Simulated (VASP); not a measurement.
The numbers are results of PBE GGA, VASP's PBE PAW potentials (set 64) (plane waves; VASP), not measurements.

The input files of a VASP run:

### KPOINTS
```
Automatic mesh
0
gamma
 10 10 10
```

INCAR:
```
ALGO = Normal
EDIFF = 1E-7
EDIFFG = -0.01
ENCUT = 600
GGA = PE
IBRION = 2
ISIF = 2
ISMEAR = 0
LASPH = .TRUE.
LCHARG = .FALSE.
LREAL = .FALSE.
LWAVE = .FALSE.
NELM = 100
NSW = 30
PREC = Accurate
SIGMA = 0.05
SYSTEM = AlN
```

File POSCAR:
```
AlN
1.0
  0.0000000000   2.2445603032   2.2005493169
  2.2005493169   0.0000000000   2.2005493169
  2.2005493169   2.2445603032   0.0000000000
Al N
1 1
Cartesian
  0.0000000000   0.0000000000   0.0000000000
  1.1002746585   1.1222801516   1.1002746585
```

POTCAR, in this order: Al N (PBE.64 set). Program: vasp_std.

What does the run give for the energy per atom (σ→0), pressure?

```
Quantity                        Value
---------------------  --------------
energy per atom (σ→0)  -7.421 eV/atom
pressure                    -3.84 GPa
```

OSZICAR:
```
...
DAV:   7    -0.148478087483E+02    0.72118E-02   -0.96364E-02  1664   0.330E+00    0.193E+00
DAV:   8    -0.148419224835E+02    0.58863E-02   -0.20091E-02  1864   0.207E+00    0.411E-01
DAV:   9    -0.148415574245E+02    0.36506E-03   -0.94039E-04  2384   0.257E-01    0.205E-01
DAV:  10    -0.148416698132E+02   -0.11239E-03   -0.34717E-04  1832   0.158E-01    0.444E-02
DAV:  11    -0.148416650010E+02    0.48122E-05   -0.14479E-05  2016   0.294E-02    0.169E-02
DAV:  12    -0.148416651156E+02   -0.11461E-06   -0.18568E-06  1840   0.133E-02    0.688E-04
DAV:  13    -0.148416651313E+02   -0.15717E-07   -0.56562E-08  1408   0.183E-03
   1 F= -.14841665E+02 E0= -.14841665E+02  d E =-.148417E+02
```

The compound is AlN in the zinc blende structure, a metastable form; wurtzite is the usual one. This cell was strained or had an atom moved on purpose.
